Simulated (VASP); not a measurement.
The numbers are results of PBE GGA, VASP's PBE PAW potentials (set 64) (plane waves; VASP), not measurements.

VASP input:

File POSCAR:
```
As
1
    3.7241950000    -1.8363760000     0.0000000000
    3.7241950000     1.8363760000     0.0000000000
    2.7524180000     0.0000000000     3.1656810000
As
2
Direct
  0.2270000000   0.2270000000   0.2270000000
  0.7764260000   0.7764260000   0.7730000000
```

### KPOINTS
```
Automatic mesh
0
Gamma
11 11 10
0 0 0
```

INCAR:
```
SYSTEM = As
PREC = Accurate
ENCUT = 650
EDIFF = 1E-6
NELM = 100
ALGO = Normal
LREAL = .FALSE.
LASPH = .TRUE.
ISMEAR = 1
SIGMA = 0.1
GGA = PE
LMAXMIX = 4
LWAVE = .FALSE.
LCHARG = .FALSE.
ISIF = 2
```

POTCAR, in this order: As (PBE.64 set). Program: vasp_std.

Output of the run:

File OSZICAR:
```
       N       E                     dE             d eps       ncg     rms          rms(c)
DAV:   1     0.362345587088E+02    0.36235E+02   -0.48935E+03  6056   0.110E+03
DAV:   2    -0.778094886403E+01   -0.44016E+02   -0.42819E+02  8927   0.131E+02
DAV:   3    -0.931616031370E+01   -0.15352E+01   -0.15254E+01  7273   0.298E+01
DAV:   4    -0.932643937741E+01   -0.10279E-01   -0.10274E-01  7470   0.234E+00
DAV:   5    -0.932647125593E+01   -0.31879E-04   -0.31877E-04  6905   0.116E-01    0.341E+00
DAV:   6    -0.931324237104E+01    0.13229E-01   -0.73486E-03  6694   0.648E-01    0.206E+00
DAV:   7    -0.930707617107E+01    0.61662E-02   -0.15315E-02  6425   0.974E-01    0.847E-02
DAV:   8    -0.930720833743E+01   -0.13217E-03   -0.51758E-04  6267   0.174E-01    0.347E-02
DAV:   9    -0.930725770763E+01   -0.49370E-04   -0.75237E-05  6986   0.690E-02    0.128E-02
DAV:  10    -0.930725819113E+01   -0.48350E-06   -0.55583E-06  6898   0.163E-02
   1 F= -.93072582E+01 E0= -.93073458E+01  d E =0.262976E-03
```

### OUTCAR
```
------------------------ aborting loop because EDIFF is reached ----------------------------------------
  FORCE on cell =-STRESS in cart. coord.  units (eV):
  Direction    XX          YY          ZZ          XY          YZ          ZX
  --------------------------------------------------------------------------------------
  Total        0.6813087      1.7224812      0.9105992      0.0000000      0.0000000      0.2195553
  in kB       25.2094488     63.7344022     33.6935441      0.0000000      0.0000000      8.1238765
  external PRESSURE =      40.8791317 kB  Pullay stress =       0.0000000 kB
  volume of cell :       43.30
      direct lattice vectors                 reciprocal lattice vectors
     3.724195000 -1.836376000  0.000000000     0.134257202 -0.272275395 -0.116730631
     3.724195000  1.836376000  0.000000000     0.134257202  0.272275395 -0.116730631
     2.752418000  0.000000000  3.165681000     0.000000000  0.000000000  0.315887798
 POSITION                                       TOTAL-FORCE (eV/Angst)
 -----------------------------------------------------------------------------------
      2.31558      0.00000      0.71861         0.372733      0.000000      0.134098
      7.91074      0.00000      2.44707        -0.372733      0.000000     -0.134098
 -----------------------------------------------------------------------------------
    total drift:                               -0.000000     -0.000000     -0.000000
  FREE ENERGIE OF THE ION-ELECTRON SYSTEM (eV)
  ---------------------------------------------------
  free  energy   TOTEN  =        -9.3072581911 eV

  energy  without entropy=       -9.3075211668  energy(sigma->0) =       -9.30734585
```
(Selected blocks of OUTCAR.)

The crystal is As in a distorted A7 structure: the cell is strained and an atom displaced, which lowers the symmetry from R-3m to C2/m and contributes to the forces and the uneven stress. The cell was not relaxed at this level. The run is one of a series of settings (ENCUT = 650 against the base run), some of them coarse on purpose.
